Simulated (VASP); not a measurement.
Consider the following.

```
Ir16N
1.0
    5.47559     0.00000     0.00000
    0.00000     5.47559     0.00000
    0.00000     0.00000    19.92379
Ir N
16 1
Direct
  0.25000   0.25000   0.35932
  0.75000   0.25000   0.35854
  0.25000   0.75000   0.35854
  0.75000   0.75000   0.35880
  0.99911   0.99911   0.45167
  0.50089   0.99911   0.45167
  0.99911   0.50089   0.45167
  0.50089   0.50089   0.45167
  0.25000   0.25000   0.54620
  0.75000   0.25000   0.54922
  0.25000   0.75000   0.54922
  0.75000   0.75000   0.55161
  0.00135   0.00135   0.64606
  0.49865   0.00135   0.64606
  0.00135   0.49865   0.64606
  0.49865   0.49865   0.64606
  0.25000   0.25000   0.68774
```

Calculation: PBE GGA, VASP's PBE PAW potentials (set 64) (plane waves; VASP). Settings: PREC = Normal, 400 eV cut-off, 5×5×1 Γ-centred mesh, first-order Methfessel-Paxton smearing of 0.10 eV, potentials Ir N.

Unless said otherwise, spin-orbit coupling is left out, though it shifts the bands of the heavy elements here.

Q: Estimate the energy per atom (σ→0), band gap (on the k-mesh) with the smallest direct gap where there is one.

A: 
```
Quantity                                                    Result
------------------------  ----------------------------------------
band gap (on the k-mesh)  none (metal, semimetal or under 0.01 eV)
energy per atom (σ→0)                               -8.193 eV/atom
```

The absolute energy has meaning only against runs of the same code, potentials and settings.

The cell is a thin slab with vacuum, built from Ir (fcc): (100) face, N adsorbed.
